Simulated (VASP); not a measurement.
# GaP2N in VASP: single point with PBEsol

Aim: the single point of GaP2N with PBEsol.

Program: VASP 6.6.1. These are calculated values, not measurements. Logs are shortened: lines on timing, memory, paths and dates and some standing lists are left out, and cuts for length are marked.

## (1) The cell of the first run

The cell holds a slab with vacuum, 4 atoms: a = 3.202 Å, b = 3.202 Å, c = 31.700 Å, α = 90.00°, β = 90.00°, γ = 120.00°.

## (2) Single point, PBEsol

Input file INCAR:

```
ALGO = Normal ; DIPOL = 0.5 0.5 0.491
EDIFF = 1E-6 ; ENCUT = 520
GGA = PS ; IDIPOL = 3
ISIF = 2 ; ISMEAR = 0
LASPH = True ; LCHARG = True
LDIPOL = True ; LELF = True
LREAL = False ; LUSENCCL = False
LVACPOTAV = True ; LVHAR = True
LWAVE = False ; NBANDS = 22
NELM = 60 ; PREC = Accurate
SIGMA = 0.01
```

Input file KPOINTS:

```
k-points
0
Gamma
  6 6 1
```

Input file POSCAR:

```
GaP2N
1.0
    3.2024340896      0.0000000000      0.0000000000
   -1.6012170448      2.7733892755      0.0000000000
    0.0000000000      0.0000000000     31.7000000000
Ga N P
1 1 2
Direct
    0.3333333333      0.6666666667      0.4348030369
    0.6666666667      0.3333333333      0.4332962528
    0.0000000000      0.0000000000      0.5667037472
    0.3333333333      0.6666666667      0.5274354922
```

Potentials or basis: VASP PAW PBE potentials, release 64 (Ga_d, N, P).

Command:

```sh
> cat potpaw_PBE.64/Ga_d/POTCAR potpaw_PBE.64/N/POTCAR potpaw_PBE.64/P/POTCAR > POTCAR
> mpirun -np 1 vasp_std > vasp.out
```

OUTCAR:

```text
EDIFF = 1E-6
   ENCUT = 520
   GGA = PS
   ISIF = 2
   ISMEAR = 0
   LASPH = True
   LREAL = False
   NELM = 60
   PREC = Accurate

 ion  position               nearest neighbor table
   1  0.333  0.667  0.435-   2 1.85   2 1.85   2 1.85   4 2.94
   2  0.667  0.333  0.433-   1 1.85   1 1.85   1 1.85
   3  0.000  0.000  0.567-   4 2.23   4 2.23   4 2.23
   4  0.333  0.667  0.527-   3 2.23   3 2.23   3 2.23   1 2.94

  LATTYP: Found a hexagonal cell.
 ALAT       =     3.2024340896
 C/A-ratio  =     9.8987205085

  Lattice vectors:

 A1 = (   3.2024340896,   0.0000000000,   0.0000000000)
 A2 = (  -1.6012170448,   2.7733892755,   0.0000000000)
 A3 = (   0.0000000000,   0.0000000000,  31.7000000000)

Analysis of symmetry for initial positions (statically):
=====================================================================
 Subroutine PRICEL returns:
 Original cell was already a primitive cell.

 Routine SETGRP: Setting up the symmetry group for a
 hexagonal supercell.

 Subroutine GETGRP returns: Found  6 space group operations
 (whereof  6 operations were pure point group operations)
 out of a pool of 24 trial point group operations.

The static configuration has the point symmetry C_3v.

Analysis of symmetry for dynamics (positions and initial velocities):
=====================================================================
 Subroutine PRICEL returns:
 Original cell was already a primitive cell.

 Routine SETGRP: Setting up the symmetry group for a
 hexagonal supercell.

 Subroutine GETGRP returns: Found  6 space group operations
 (whereof  6 operations were pure point group operations)
 out of a pool of 24 trial point group operations.

The dynamic configuration has the point symmetry C_3v.

 Subroutine INISYM returns: Found  6 space group operations
 (whereof  6 operations are pure point group operations),
 and found     1 'primitive' translations

----------------------------------------------------------------------------------------

                                     Primitive cell

  volume of cell :     281.5466

  direct lattice vectors                    reciprocal lattice vectors
     3.202434090  0.000000000  0.000000000     0.312262477  0.180284825 -0.000000000
    -1.601217045  2.773389276  0.000000000     0.000000000  0.360569650  0.000000000
     0.000000000  0.000000000 31.700000000     0.000000000 -0.000000000  0.031545741

  length of vectors
     3.202434090  3.202434090 31.700000000     0.360569650  0.360569650  0.031545741

  position of ions in fractional coordinates (direct lattice)
     0.333333333  0.666666667  0.434803037
     0.666666667  0.333333333  0.433296253
     0.000000000  0.000000000  0.566703747
     0.333333333  0.666666667  0.527435492

  ion indices of the primitive-cell ions
   primitive index   ion index
                 1           1
                 2           2
                 3           3
                 4           4

----------------------------------------------------------------------------------------

 KPOINTS: k-points

Automatic generation of k-mesh.
 Grid dimensions read from file:
 generate k-points for:    6    6    1

 Generating k-lattice:

  Cartesian coordinates                     Fractional coordinates (reciprocal lattice)
     0.052043746  0.030047471 -0.000000000     0.166666667  0.000000000  0.000000000
     0.000000000  0.060094942  0.000000000     0.000000000  0.166666667  0.000000000
     0.000000000 -0.000000000  0.031545741     0.000000000  0.000000000  1.000000000

  Length of vectors
     0.060094942  0.060094942  0.031545741

  Shift w.r.t. Gamma in fractional coordinates (k-lattice)
     0.000000000  0.000000000  0.000000000

 Subroutine IBZKPT returns following result:
 ===========================================

 Found      7 irreducible k-points:

 Following reciprocal coordinates:
            Coordinates               Weight
  0.000000  0.000000  0.000000      1.000000
  0.166667  0.000000  0.000000      6.000000
  0.333333  0.000000  0.000000      6.000000
  0.500000  0.000000  0.000000      3.000000
  0.166667  0.166667  0.000000      6.000000
  0.333333  0.166667  0.000000     12.000000
  0.333333  0.333333  0.000000      2.000000
   k-points           NKPTS =      7   k-points in BZ     NKDIM =      7   number of bands    NBANDS=     22
   number of dos      NEDOS =    301   number of ions     NIONS =      4
   total plane-waves  NPLWV = 138240
   dimension x,y,z NGX =    24 NGY =   24 NGZ =  240
   dimension x,y,z NGXF=    48 NGYF=   48 NGZF=  480
   ions per type =               1   1   2
   NGX,Y,Z   is equivalent  to a cutoff of  12.46, 12.46, 12.59 a.u.
   NGXF,Y,Z  is equivalent  to a cutoff of  24.92, 24.92, 25.17 a.u.
 SYSTEM =  unknown system
   PREC   = accura    normal or accurate (medium, high low for compatibility)
   ISTART =      0    job   : 0-new  1-cont  2-samecut
   ICHARG =      2    charge: 1-file 2-atom 10-const
   ISPIN  =      1    spin polarized calculation?
   LNONCOLLINEAR =      F non collinear calculations
   LSORBIT =      F    spin-orbit coupling
   LASPH  =      T    aspherical Exc in radial PAW
   ENCUT  =  520.0 eV  38.22 Ry    6.18 a.u.   5.95  5.95 58.94*2*pi/ulx,y,z
   NELM   =     60;   NELMIN=  2; NELMDL= -5     # of ELM steps
   EDIFF  = 0.1E-05   stopping-criterion for ELM
   LREAL  =      F    real-space projection
   EDIFFG = 0.1E-04   stopping-criterion for IOM
   NSW    =      0    number of steps for IOM
   IBRION =     -1    ionic relax: 0-MD 1-quasi-New 2-CG
   NFREE  =      0    steps in history (QN), initial steepest desc. (CG)
   ISIF   =      2    stress and relaxation
   ISYM   =      2    0-nonsym 1-usesym 2-fastsym
   POTIM  = 0.5000    time-step for ionic-motion
   TEBEG  =    0.0;   TEEND  =   0.0 temperature during run
   PSTRESS=    0.0 pullay stress
   NELECT =      28.0000    total number of electrons
   NUPDOWN=      -1.0000    fix difference up-down
   EMIN   =  10.00;   EMAX   =-10.00  energy-range for DOS
   EFERMI =   0.00;   METHOD = LEGACY
   ISMEAR =     0;   SIGMA  =   0.01  broadening in eV -4-tet -1-fermi 0-gaus
   EFERMI_NEDOS =   21; number of points for ismear=-14 and -15
   IALGO  =     38    algorithm
   IMIX   =      4    mixing-type and parameters
     AMIX     =   0.40;   BMIX     =  1.00
     AMIX_MAG =   1.60;   BMIX_MAG =  1.00
  volume/ion in A,a.u.               =      70.39       474.99
  Fermi-wavevector in a.u.,A,eV,Ry     =   0.758480  1.433319  7.827320  0.575292
  Thomas-Fermi vector in A             =   1.857060
   LORBIT       =      0    0 simple, 1 ext, 2 COOP (PROOUT), +10 PAW based schemes
   GGA     = PS    functional components
   LHFCALC =     F    Hartree Fock is set to
   AEXX    =    0.0000 exact exchange contribution
   IVDW    =     0    specifies the selected vdW correction
   LEPSILON=     F    determine dielectric tensor
   LRPA    =     F    only Hartree local field effects (RPA)
 non-spin polarized calculation
 Gauss-broadening in eV      SIGMA  =   0.01
  energy-cutoff  :      520.00
  volume of cell :      281.55
 maximum number of plane-waves:      7656
 NGX is ok and might be reduce to    24
   NGX = 11   NGY = 11   NGZ =117

 dipolmoment           0.000000      0.000000      0.000044 electrons x Angstroem

 number of electron      27.9999996 magnetization

 dipolmoment           0.000000      0.000000     -0.009329 electrons x Angstroem

 Free energy of the ion-electron system (eV)
  ---------------------------------------------------
  ext. energy  EPLUGINS =         0.00000000
  ---------------------------------------------------
  free energy    TOTEN  =       -23.68188203 eV

  energy without entropy =      -23.68188203  energy(sigma->0) =      -23.68188203

 E-fermi :  -3.3281     XC(G=0):  -2.7386

 val. band max:       -3.3748708270   @ k =   0.3333   0.3333   0.0000
 cond. band min:      -1.7945675391   @ k =   0.3333   0.0000   0.0000
 fundamental gap:      1.5803032879
 Fermi energy:        -3.3280877627

 k-point     1 :       0.0000    0.0000    0.0000
  band No.  band energies     occupation
      1     -18.4723      2.00000
      2     -18.3139      2.00000
      3     -16.4230      2.00000
      4     -16.4230      2.00000
      5     -16.1490      2.00000
      6     -16.1490      2.00000
[... 14 lines left out ...]
     21       2.3960      0.00000
     22       2.7715      0.00000

 k-point     2 :       0.1667    0.0000    0.0000
  band No.  band energies     occupation
      1     -18.2052      2.00000
      2     -17.9061      2.00000
      3     -16.4261      2.00000
      4     -16.3471      2.00000
      5     -16.1825      2.00000
      6     -16.1537      2.00000
[... 14 lines left out ...]
     21       2.9368      0.00000
     22       3.3113      0.00000

 k-point     3 :       0.3333    0.0000    0.0000
  band No.  band energies     occupation
      1     -17.8457      2.00000
      2     -16.5638      2.00000
      3     -16.3643      2.00000
      4     -16.2445      2.00000
      5     -16.1919      2.00000
      6     -16.1587      2.00000
[... 14 lines left out ...]
     21       4.4100      0.00000
     22       4.5897      0.00000

 k-point     4 :       0.5000    0.0000    0.0000
  band No.  band energies     occupation
      1     -17.7220      2.00000
      2     -16.3264      2.00000
      3     -16.2763      2.00000
      4     -16.1715      2.00000
      5     -16.0999      2.00000
      6     -15.0239      2.00000
[... 14 lines left out ...]
     21       5.6795      0.00000
     22       6.1990      0.00000

 k-point     5 :       0.1667    0.1667    0.0000
  band No.  band energies     occupation
      1     -17.9176      2.00000
      2     -16.9968      2.00000
      3     -16.4162      2.00000
      4     -16.2265      2.00000
      5     -16.2203      2.00000
      6     -16.1646      2.00000
[... 14 lines left out ...]
     21       3.8739      0.00000
     22       4.0339      0.00000

 k-point     6 :       0.3333    0.1667    0.0000
  band No.  band energies     occupation
      1     -17.7019      2.00000
      2     -16.3712      2.00000
      3     -16.2638      2.00000
      4     -16.1853      2.00000
      5     -16.1171      2.00000
      6     -15.2912      2.00000
[... 14 lines left out ...]
     21       5.4824      0.00000
     22       5.7098      0.00000

 k-point     7 :       0.3333    0.3333    0.0000
  band No.  band energies     occupation
      1     -17.6285      2.00000
      2     -16.3772      2.00000
      3     -16.2586      2.00000
      4     -16.2071      2.00000
      5     -16.1094      2.00000
      6     -13.9452      2.00000
[... 14 lines left out ...]
     21       5.8913      0.00000
     22       6.2799      0.00000

------------------------ aborting loop because EDIFF is reached ----------------------------------------

  FORCE on cell =-STRESS in cart. coord.  units (eV):
  Direction    XX          YY          ZZ          XY          YZ          ZX
  --------------------------------------------------------------------------------------
  -------------------------------------------------------------------------------------
  Total        0.6913749      0.6913749      0.1555142      0.0000000      0.0000000     -0.0000000
  in kB        3.9343582      3.9343582      0.8849736      0.0000000      0.0000000     -0.0000000
  external PRESSURE =       2.9178966 kB  Pullay stress =       0.0000000 kB

 VOLUME and BASIS-vectors are now :
 -----------------------------------------------------------------------------
  energy-cutoff  :      520.00
  volume of cell :      281.55
      direct lattice vectors                 reciprocal lattice vectors
     3.202434090  0.000000000  0.000000000     0.312262477  0.180284825 -0.000000000
    -1.601217045  2.773389276  0.000000000     0.000000000  0.360569650  0.000000000
     0.000000000  0.000000000 31.700000000     0.000000000 -0.000000000  0.031545741

 POSITION                                       TOTAL-FORCE (eV/Angst)
 -----------------------------------------------------------------------------------
     -0.00000      1.84893     13.78326        -0.000000     -0.000000     -0.056422
      1.60122      0.92446     13.73549         0.000000      0.000000     -0.025891
      0.00000      0.00000     17.96451        -0.000000     -0.000000     -0.050011
     -0.00000      1.84893     16.71971        -0.000000     -0.000000      0.132324
 -----------------------------------------------------------------------------------
    total drift:                                0.000004     -0.000003     -0.002221

  FREE ENERGIE OF THE ION-ELECTRON SYSTEM (eV)
  ---------------------------------------------------
  free  energy   TOTEN  =       -23.6818820269 eV

  energy  without entropy=      -23.6818820269  energy(sigma->0) =      -23.68188203

 vacuum level on the upper side and lower side of the slab         2.272         2.461
```

Run time: 24 s. Hardware: 1 × NVIDIA H100 80GB with 1 thread of AMD EPYC 7R13 (Zen 3), shared host; peak memory 1.4 GiB.

What came out:

| Quantity | Value |
| --- | --- |
| Free energy | -23.6819 eV |
| Largest force | 0.132 eV/Å |
| Band gap on the k mesh | 1.58 eV (least direct gap 1.64 eV) |

Forces on the atoms (eV/Å):
```
Ga   0.000  0.000 -0.056
N    0.000  0.000 -0.026
P    0.000  0.000 -0.050
P    0.000  0.000  0.132
```

Levels at points of the mesh, in eV from the valence-band top:
```csv
k point,band 12,band 13,band 14,band 15,band 16,band 17
"(0.00, 0.00, 0.00)",-0.37,-0.03,-0.03,3.06,3.66,3.66
"(0.50, 0.00, 0.00)",-2.25,-1.85,-0.04,1.60,2.48,4.95
```

Caveat: the PAW data sets were made with another functional, which shifts forces and pressure a little.
